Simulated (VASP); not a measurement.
Computed with PBE GGA, VASP's PBE PAW potentials (set 64) (plane waves; VASP).

Input for VASP

**KPOINTS**
```
Automatic mesh
0
Gamma
6 6 6
0 0 0
```

INCAR:
```
SYSTEM = KI
PREC = Accurate
ENCUT = 400
EDIFF = 1E-6
NELM = 100
ALGO = Normal
LREAL = .FALSE.
LASPH = .TRUE.
ISMEAR = 0
SIGMA = 0.05
GGA = PE
LMAXMIX = 4
LWAVE = .FALSE.
LCHARG = .FALSE.
ISIF = 2
```

**POSCAR**
```
KI
1
    0.0000000000     3.5576220000     3.5087360000
    3.4987930000     0.0000000000     3.5087360000
    3.4987930000     3.5576220000     0.0000000000
K I
1 1
Direct
  0.0000000000   0.0000000000   0.0000000000
  0.4872600000   0.5127400000   0.5127400000
```

POTCAR, in this order: K_sv I (PBE.64 set). Program: vasp_std.

Unless said otherwise, spin-orbit coupling is left out, though it shifts the bands of the heavy elements here.

Question: Predict the energy per atom (σ→0), band gap (on the k-mesh).

Answer: 
```
Item                               Value
------------------------  --------------
energy per atom (σ→0)     -2.773 eV/atom
band gap (on the k-mesh)         3.99 eV
```

**OSZICAR**
```
...
DAV:   7    -0.554060013676E+01    0.39423E-02   -0.13420E-01  1372   0.209E+00    0.810E-01
DAV:   8    -0.554569276106E+01   -0.50926E-02   -0.14812E-02  1440   0.888E-01    0.111E-01
DAV:   9    -0.554611962479E+01   -0.42686E-03   -0.85642E-04  1432   0.194E-01    0.683E-02
DAV:  10    -0.554635162264E+01   -0.23200E-03   -0.23227E-04  1324   0.104E-01    0.221E-02
DAV:  11    -0.554636914464E+01   -0.17522E-04   -0.36428E-05  1412   0.369E-02    0.117E-02
DAV:  12    -0.554637021886E+01   -0.10742E-05   -0.43907E-06  1360   0.176E-02    0.114E-02
DAV:  13    -0.554637058988E+01   -0.37102E-06   -0.87724E-07  1052   0.658E-03
   1 F= -.55463706E+01 E0= -.55463706E+01  d E =-.759711E-19
```

The compound is KI in the rock salt structure. The cell was not relaxed at this level, atoms are displaced from their ideal sites.
